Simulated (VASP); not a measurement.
A 71-atom supercell of AlN (wurtzite) holds Ti on the Al site with a neighbouring N vacancy in charge state +1. It is relaxed twice, with the total moment held at 1 and at 3 μB. Method: PBE GGA, VASP's PBE PAW potentials (set 64) (plane waves; VASP). Run with PREC = Normal, LREAL = Auto, ISYM = 0, NELECT = 283.0, EDIFF = 1E-5, 400 eV cut-off, 1×1×1 Γ-centred mesh, Gaussian smearing of 0.050 eV, potentials Al N Ti.

The cell is charged, with a uniform compensating background. The supercell is sampled at Γ alone, which is coarse: total energies, pressure and levels can be off, energies of defects by several tenths of an eV.

Q: Which spin state lies lower, and by how much?

A: The state with 1 μB lies lower, by 1.82 eV.

The cell is a supercell with a defect, built from AlN (wurtzite).
